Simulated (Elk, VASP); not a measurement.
An input for Elk (LDA (PW92), spin-orbit coupling in second variation, all-electron FP-LAPW, Elk's shipped species files, APW+lo basis with extra local orbitals):

```
tasks
  0

spinorb
  .true.

rgkmax
  7.5

gmaxvr
  14.0

nxlo
  2

lorbcnd
  .true.

rmtscf
  0.9

lmaxi
  3

nempty
  10

swidth
  0.00367493

maxscl
  100

avec
    7.1558254835    0.0000001004    0.0000000000
   -3.5779128287    6.1971266036    0.0000000000
    0.0000000000    0.0000000000   23.9660358358

atoms
  2
  'Hf.in'
  4
  0.3333333333  0.6666666667  0.3830700000    0.0 0.0 0.0
  0.6666666667  0.3333333333  0.6169300000    0.0 0.0 0.0
  0.6666666667  0.3333333333  0.8830700000    0.0 0.0 0.0
  0.3333333333  0.6666666667  0.1169300000    0.0 0.0 0.0
  'As.in'
  4
  0.6666666667  0.3333333333  0.2500000000    0.0 0.0 0.0
  0.3333333333  0.6666666667  0.7500000000    0.0 0.0 0.0
  0.0000000000  0.0000000000  0.5000000000    0.0 0.0 0.0
  0.0000000000  0.0000000000  0.0000000000    0.0 0.0 0.0

ngridk
  5 5 2
```

Write the VASP files for the same calculation.

One set of files that does it:

File KPOINTS:
```
K-points
0
Gamma
 5 5 2
```

**POSCAR**
```
HfAs
1.0
  3.7867000000   0.0000000000   0.0000000000
 -1.8933500000   3.2793780000   0.0000000000
  0.0000000000   0.0000000000  12.6822800000
Hf As
4 4
Direct
  0.3333330000   0.6666670000   0.3830700000
  0.6666670000   0.3333330000   0.6169300000
  0.6666670000   0.3333330000   0.8830700000
  0.3333330000   0.6666670000   0.1169300000
  0.6666670000   0.3333330000   0.2500000000
  0.3333330000   0.6666670000   0.7500000000
  0.0000000000   0.0000000000   0.5000000000
  0.0000000000   0.0000000000   0.0000000000
```

### INCAR
```
SYSTEM = HfAs
PREC = Accurate
ENCUT = 300
EDIFF = 1E-6
NELM = 100
ALGO = Normal
LREAL = .FALSE.
LASPH = .TRUE.
ISMEAR = -1
SIGMA = 0.1
LMAXMIX = 6
LWAVE = .FALSE.
LCHARG = .FALSE.
ISIF = 2
LSORBIT = .TRUE.
LNONCOLLINEAR = .TRUE.
MAGMOM = 0.0 0.0 0.0 0.0 0.0 0.0 0.0 0.0 0.0 0.0 0.0 0.0 0.0 0.0 0.0 0.0 0.0 0.0 0.0 0.0 0.0 0.0 0.0 0.0
GGA_COMPAT = .FALSE.
LORBIT = 11
```

POTCAR, in this order: Hf_pv As (LDA.64 set). Program: vasp_ncl.

Both are inputs of real runs that ended normally. What can't carry over is the choice of potentials or basis and its cut-off, and each code's defaults.

VASP also gives the stress here, which the Elk input doesn't ask for.

VASP's LDA is the Perdew-Zunger fit; the other code's may be Perdew-Wang, which differs slightly.

The structure comes from a computed database's HfAs entry; how it stands against other phases isn't given here. The cell was not relaxed at this level, and it may have been scaled.
